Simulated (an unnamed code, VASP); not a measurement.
## Cross-check of In2O between VASP and the unnamed code

Wanted: the spread between two codes on one cell, functional and k mesh. The cell is generated by rule, not measured, and may not be a known phase. The cell is taken from a series of runs on this material, whose earlier steps may have relaxed, scaled, displaced or heated it; both programs get it as it stands.

Program: the unnamed code. Level of theory: plane waves, with VASP 6.6.1 beside it; PBEsol. Results are calculated unless marked as measured.

The structure was built from a prototype and need not be the compound's stable phase.

**1. The starting structure**

Symmetry: Pn-3m, No. 224, cubic system. The conventional cell has a = 5.024 Å, b = 5.024 Å, c = 5.024 Å, α = 90.00°, β = 90.00°, γ = 90.00°. O has 4 In at 2.18 Å nearest. Nearest to In lie 2 O at 2.18 Å. Farther neighbours and most contacts between anions are not listed.

**2. The unnamed code: zone-centre phonons, PBEsol**

The unnamed code runs on its default PAW (the set named soft_2) files.

Second derivatives magnify differences that forces hide, and they need a tight electronic threshold.

The input, input.yaml:

```yaml
crystal:
  lattice:
    - [5.0239327562, 0.0, 0.0]
    - [0.0, 5.0239327562, 0.0]
    - [0.0, 0.0, 5.0239327562]
  atoms:
    - { symbol: O, position: [0.0, 0.0, 0.0] }
    - { symbol: O, position: [0.5, 0.5, 0.5] }
    - { symbol: In, position: [0.25, 0.25, 0.25] }
    - { symbol: In, position: [0.75, 0.75, 0.25] }
    - { symbol: In, position: [0.75, 0.25, 0.75] }
    - { symbol: In, position: [0.25, 0.75, 0.75] }
kpoints:
  mp_grid: { grid: [8, 8, 8] }
hamiltonian:
  xc: pbesol
scf:
  occupations: { method: methfessel_paxton, width: 0.2 }
output:
  eigenvalues: true
phonons:
  method: dfpt
  qmesh: [2, 2, 2]
  temperatures: { t_max: 1000, t_step: 50 }
  qpath:
    path:
      - [[0.0, 0.0, 0.0], [0.0, 0.5, 0.0], [0.5, 0.5, 0.0], [0.0, 0.0, 0.0], [0.5, 0.5, 0.5], [0.0, 0.5, 0.0]]
      - [[0.5, 0.5, 0.5], [0.5, 0.5, 0.0]]
    npoints: 10
```

Run with:

```console
> dft run input.yaml --threads 8 --pin off --max-ram 14336MiB --backend cpu --events-out ev --progress --plain --runs-dir out
```

Numbers of over 12 decimals in the logs are rounded to 6 here.

Log:

```text
Warning: phonons: the dynamical matrix that this run interpolates holds no multipole term above the dipole-dipole one, and a site of this crystal is no centre of inversion, so its interpolated transverse optical and acoustic branches and sound speeds can stay off near Gamma, and the density of states and the thermodynamics with them. What a run solves at a wave vector of phonons.qpoints, Gamma apart, where the deck admits one, is free of this, and under fd what a larger phonons.supercell samples
Engine: dft, x86_64-unknown-linux-gnu
Pseudopotentials: kind: paw
Pseudopotential: O, paw, valence charge 6, recommended cutoff 420 eV (normal), O.paw
Pseudopotential: In, paw, valence charge 13, recommended cutoff 420 eV (normal), In.paw
Functional definition: PBEsol
  exchange = pbesol_x
  correlation = pbesol_c
Crystal: 6 atoms, lattice volume = 126.804 Å³
Basis set: ecut = 420 eV, 2517 PW (Γ), exchange–correlation on 72×72×72 points (8 copies of the dense FFT grid, shifted against one another)
Bands: 39, of which v1, the nominal top of the filled ones, is band 32 counted from 1 (31 counted from 0)
Symmetry: 48 space group operations
k-points: 35 of 512
Non-local potential: O, projectors of the file, l = 0: 2, l = 1: 2, l = 2: 1
Non-local potential: In, projectors of the file, l = 0: 2, l = 1: 2, l = 2: 2, l = 3: 2
PAW form: soft (Blöchl's): semilocal exchange-correlation on the pseudo side does not see the compensation charge
PAW frozen core: O, regenerated for the run's functional, and the local potential with it (the file was generated under x = pbe(κ = 0.804, μ = 0.219515), c = pbe(β = 0.066725))
PAW frozen core: In, regenerated for the run's functional, and the local potential with it (the file was generated under x = pbe(κ = 0.804, μ = 0.219515), c = pbe(β = 0.066725))
PAW one-centre angular grid: O, 110 points (default); XC on 64 Gauss nodes
PAW one-centre angular grid: In, 590 points (default); XC on 64 Gauss nodes
Initial density: superposition of atomic densities (neutral atoms: chi_scale 0, normalization atom), corrected by the library's trained network
Initial wavefunctions: pseudopotential atomic-orbital guess
Functional: x = pbesol(κ = 0.804, μ = 0.123457), c = pbesol(β = 0.046)
SCF iter   1: F=—  HF=-23220.107093 eV  |F-HF|=—  |Δ(HF+E_count)|=         —  Δρ=1.05e-2  dr2=1.05e-1  ethr=1.77e-3  ⟨swp⟩=7.0  Hψ=5558  notcnv=0
preconditioner: auto → Kerker (q_TF=auto, 2.434 Å⁻¹)  [metal: Δε(μ)=0.031 eV  Ē_g=14.279 eV  σ=0.200 eV  W_gap=0.13  n_scr=26 (ndim 8)  ℏωp=26.4 eV  f_vac=0.000  D(μ)=2.59/eV (n_scr^D=18)]
SCF iter   2: F=—  HF=-23220.084540 eV  |F-HF|=—  |Δ(HF+E_count)|=   2.26e-2  S|Δr|=    0.00e0  Δρ=4.43e-3  dr2=1.99e-2  ethr=1.64e-4  ⟨swp⟩=2.0  Hψ=2751  notcnv=0
SCF iter   3: F=—  HF=-23220.081403 eV  |F-HF|=—  |Δ(HF+E_count)|=   3.14e-3  S|Δr|=    0.00e0  Δρ=1.16e-3  dr2=1.60e-3  ethr=3.11e-5  ⟨swp⟩=3.0  Hψ=2514  notcnv=0
SCF iter   4: F=—  HF=-23220.081311 eV  |F-HF|=—  |Δ(HF+E_count)|=   9.22e-5  S|Δr|=    0.00e0  Δρ=1.69e-4  dr2=3.99e-5  ethr=2.49e-6  ⟨swp⟩=1.2  Hψ=1497  notcnv=0
SCF iter   5: F=—  HF=-23220.081315 eV  |F-HF|=—  |Δ(HF+E_count)|=   4.47e-6  S|Δr|=    0.00e0  Δρ=3.74e-5  dr2=1.62e-6  ethr=6.24e-8  ⟨swp⟩=2.1  Hψ=2446  notcnv=0
SCF iter   6: F=—  HF=-23220.081315 eV  |F-HF|=—  |Δ(HF+E_count)|=   1.66e-7  S|Δr|=    0.00e0  Δρ=9.71e-6  dr2=1.73e-7  ethr=2.53e-9  ⟨swp⟩=2.5  Hψ=2437  notcnv=0
SCF iter   7: F=—  HF=-23220.081315 eV  |F-HF|=—  |Δ(HF+E_count)|=   3.94e-8  S|Δr|=    0.00e0  Δρ=2.79e-6  dr2=1.17e-8  ethr=2.70e-10  ⟨swp⟩=2.5  Hψ=2160  notcnv=0
SCF iter   8: F=—  HF=-23220.081315 eV  |F-HF|=—  |Δ(HF+E_count)|=  8.73e-10  S|Δr|=    0.00e0  Δρ=7.53e-7  dr2=9.22e-10  ethr=1.83e-11  ⟨swp⟩=2.3  Hψ=2345  notcnv=0
SCF iter   9: F=—  HF=-23220.081315 eV  |F-HF|=—  |Δ(HF+E_count)|=  1.42e-10  S|Δr|=    0.00e0  Δρ=1.36e-7  dr2=3.12e-11  ethr=1.44e-12  ⟨swp⟩=2.1  Hψ=2338  notcnv=0
SCF iter  10: F=-23220.081315 eV  HF=-23220.081315 eV  |F-HF|=3.64e-12  |Δ(HF+E_count)|=  3.64e-12  S|Δr|=    0.00e0  Δρ=3.52e-8  dr2=2.80e-12  ethr=1.00e-12  ⟨swp⟩=9.7  Hψ=6128  notcnv=0
SCF 1 converged in 10 iterations: F = -23220.081315 eV  dr2 = 2.80e-12
  greatest PAW one-centre occupation: 0.986 electrons in one spin orbital (limit 2), on the In atom at site 2 (counted from 0), in its partial waves of l = 2
Initial density: read from a saved state, or passed on in memory by an earlier SCF of this step, an earlier step, the calling program or the single point that the run made first
iter 1 solved again at ethr=1.68e-8 eV; its pass at ethr=3.10e-3 eV (dr2=1.07e-5 eV) is discarded
SCF iter   1: F=—  HF=-23220.081312 eV  |F-HF|=—  |Δ(HF+E_count)|=         —  Δρ=2.28e-7  dr2=3.72e-11  ethr=1.68e-8  ⟨swp⟩=3.5  Hψ=9546  notcnv=0
eigensolver tolerance schedule: the retry pair's looser diagonalisation over-reported the residual by 288201.45 of it (diagonalisation noise at an unbounded share of the residual, at the tolerance the schedule requests for it); recorded, not acted on — ethr = c·dr2/N_el stays at c = 1.0e-1
preconditioner: auto → Kerker (q_TF=auto, 2.434 Å⁻¹)  [metal: Δε(μ)=0.078 eV  Ē_g=14.386 eV  σ=0.200 eV  W_gap=0.32  n_scr=26 (ndim 8)  ℏωp=26.4 eV  f_vac=0.000  D(μ)=2.52/eV (n_scr^D=18)]
SCF iter   2: F=—  HF=-23220.081315 eV  |F-HF|=—  |Δ(HF+E_count)|=   3.46e-6  S|Δr|=    0.00e0  Δρ=1.49e-7  dr2=2.04e-11  ethr=1.00e-12  ⟨swp⟩=3.1  Hψ=3440  notcnv=0
SCF iter   3: F=-23220.081315 eV  HF=-23220.081315 eV  |F-HF|=1.09e-11  |Δ(HF+E_count)|=    0.00e0  S|Δr|=    0.00e0  Δρ=9.40e-8  dr2=8.66e-12  ethr=1.00e-12  ⟨swp⟩=4.1  Hψ=3981  notcnv=0
SCF 2 converged in 3 iterations: F = -23220.081315 eV  dr2 = 8.66e-12
phonons: the bands overlap, so this run is a metal and interpolates without the dipole-dipole term. If the crystal is really an insulator or semiconductor, its LO-TO splitting is missing
NSCF: frozen V_eff on 35 k-points
NSCF: frozen V_eff on 150 k-points
DFPT response loops at q = (0, 0, 0) (fractional): preconditioner auto → Kerker (q_TF=auto, 2.434 Å⁻¹) (partly filled bands, converged f_vac=0.000); β = 1.00, the filter's whole step (`scf.mixing.beta` (0.50) is not read by the response loops under this deck's `scf.mixing.preconditioner`; to damp them name `kerker` or `kerker_dos`, under which they read `scf.mixing.beta`, and type it under 1.00, their step now; both keys bind the ground state too); Broyden in place of MSR1
NSCF: frozen V_eff on 520 k-points
DFPT response loops at q = (0, 0, -0.5) (fractional): mixed as the last ones told, above
NSCF: frozen V_eff on 520 k-points
DFPT response loops at q = (0, -0.5, -0.5) (fractional): mixed as the last ones told, above
NSCF: frozen V_eff on 300 k-points
DFPT response loops at q = (-0.5, -0.5, -0.5) (fractional): mixed as the last ones told, above
SCF converged after 10 iterations
Stability not checked: this state was not tested for a lower state beside it, because cold or Methfessel-Paxton smearing, or corrected tetrahedra, fill the levels in a way that the test cannot read (fill_not_monotonic; see scf.lower_state_search)
Free energy (F): -23220.081315 eV
Harris-Foulkes:  -23220.081315 eV  (|F-HF|=3.64e-12)
Internal energy: -23220.089060 eV  (E = F + TS)
E sigma→0 (E₀):  -23220.083252 eV
Entropy (-TS):   0.007744 eV (1.291 meV/atom)
Fermi energy:    8.846321 eV
--- Per-component energies (eV) ---
  E_band       = -163.598250
  E_kinetic    = 1318.491186
  E_local      = -5409.655601  (includes V_loc(G=0)·N_el)
  E_nonlocal   = 1574.548197
  E_hartree    = 2109.865780
  E_xc         = -995.265216
  E_vxc        = -580.900799  (∫ρ·V_xc dr)
  E_paw        = -16643.297020  (= ΣΔE_a)
  E_vpaw       = -1285.817587  (= ΣTr[D̂ρ^β])
  E_aug_tail   = 0.004834  (compensation charges beyond the density's cutoff)
  E_ewald      = -5175.795405
  E_core_change = 1.014186  (= ΣΔE_core)
  E_smearing   = 0.007744  (= −TS)
  E_closure    = -0.000000  (closes the sum)
  Σ components = -23220.081315   (vs F -23220.081315, Δ=0.00e0)
--- Band table (eV; the first three rows and the last of 35) ---
  k-point 0: bands = [... 28 lower, 3.9810, 7.0398, 7.0398, 10.2000, 10.2000, 10.2000, 12.3530, 12.3530, ... 3 higher]
  k-point 1: bands = [... 28 lower, 4.2981, 7.1549, 7.2714, 10.0001, 10.1113, 10.1113, 11.7973, 12.2075, ... 3 higher]
  k-point 2: bands = [... 28 lower, 4.9540, 7.4958, 7.5365, 9.9080, 9.9080, 9.9297, 10.7599, 11.9247, ... 3 higher]
  k-point 34: bands = [... 28 lower, 8.0979, 8.1364, 8.1364, 8.1364, 8.5423, 8.5423, 8.5423, 10.9316, ... 3 higher]
--- Phonons (Γ-DFPT): 2 representative perturbations + reference (Σ response iterations 7) ---
  ASR residual: 1.409e-5 → 0.000e0 eV/Å²; symmetrization residual: 3.128e-6 eV/Å²
  ASR residual per site (eV/Å²): 1.41e-5 1.41e-5 4.28e-6 4.28e-6 4.28e-6 4.28e-6
  Γ frequencies (cm⁻¹): -86.65 -86.65 -86.65 -80.65 -80.65 -80.65 -79.78 -79.78 0.00 0.00 0.00 179.08 179.08 179.08 215.06 314.06 314.06 314.06
--- Phonons (arbitrary-q DFPT): 4 irreducible q on the 2×2×2 mesh ---
  q = [0.0000, 0.0000, 0.0000] (star 1, of the zone-centre solve; hermiticity 1.27e-6, symmetrization 1.03e-12): -86.65 -86.65 -86.65 -80.65 -80.65 -80.65 -79.78 -79.78 -0.00 -0.00 0.00 179.08 179.08 179.08 215.06 314.06 314.06 314.06
  q = [0.0000, 0.0000, -0.5000] (star 3, 4 solved perturbations in 610 linear systems a pass and spin channel, the states on 260 of 512 k-point pairs; hermiticity 1.16e-6, symmetrization 2.01e-12): -208.70 -208.70 -91.73 -91.73 -80.63 -80.63 -60.82 -60.82 -40.59 -40.59 -32.16 -32.16 117.75 117.75 243.43 243.43 330.01 330.01
  q = [0.0000, -0.5000, -0.5000] (star 3, 4 solved perturbations in 610 linear systems a pass and spin channel, the states on 260 of 512 k-point pairs; hermiticity 1.50e-6, symmetrization 8.38e-13): -152.35 -152.35 -135.16 -135.16 -78.60 -78.60 -67.33 -67.33 41.00 41.00 53.74 53.74 54.80 54.80 218.48 218.48 346.01 346.01
  q = [-0.5000, -0.5000, -0.5000] (star 1, 2 solved perturbations in 225 linear systems a pass and spin channel, the states on 150 of 512 k-point pairs; hermiticity 9.41e-7, symmetrization 3.57e-12): -92.96 -92.96 -92.96 -82.87 -82.87 -82.87 -42.99 -42.99 61.33 61.33 61.33 175.89 175.89 175.89 222.17 347.50 347.50 347.50
  sum rule: each row above includes the acoustic sum rule's correction from the zone centre's row sums; it moved no ω² by more than (0.49 cm⁻¹)²
  mesh force constants: q→R imaginary residual 2.68e-17; ASR residual 1.409e-5 → 0.000e0 eV/Å²; symmetrization residual 7.994e-15 eV/Å²
  interpolated dispersion: 62 rows × 18 modes
  density of states and harmonic sums: on the 12×12×12 q-mesh, interpolated from the force constants of a 2×2×2 supercell (no non-analytic term)
  largest difference from the sums on the solved wave vectors: F 1.57e-1 eV, S 1.86e-4 and C_V 4.14e-5 eV/K
  zero-point energy: 0.091846 eV/cell   skipped modes (ω ≤ 0): 800, of them read as no rigid motion or as one in doubt: 797 (9.542e0 modes/cell left out, lowest -208.70 cm⁻¹)   left out of the sums: 5.30e-1 of the cell's modes: C_V's classical limit lies that fraction below 3 k_B per atom; for a crystal, a wire or a layer, F and S can be off by more, and a phonons.interpolated_qmesh denser along its periods is the remedy for the sampling
```

The job ended after 2.2 min (8 threads of Intel Xeon Platinum 8488C (Sapphire Rapids), shared host; peak memory 3.5 GiB).

Reading the cycles: dr2 is the Hartree energy of the density residual (eV), the measure of convergence; HF is the Harris–Foulkes estimate of the energy, which meets the free energy F at convergence.

(Part 1 of 2 ends here.)

[Lines on the potential files, build, host, timing and source positions are cut from VASP's logs without a mark.]

[Logs are printed without paths, hosts, clocks, repeated set-up lines and the standing remarks that a program may print on its own settings, such as how far it seeks lower states.]

[Hosts, paths, dates, database ids (printed as entryN), source tags and the programs' standing remarks are cut or masked in the printed files.]

[VASP runs that did not converge can be left out without a line of their own.]
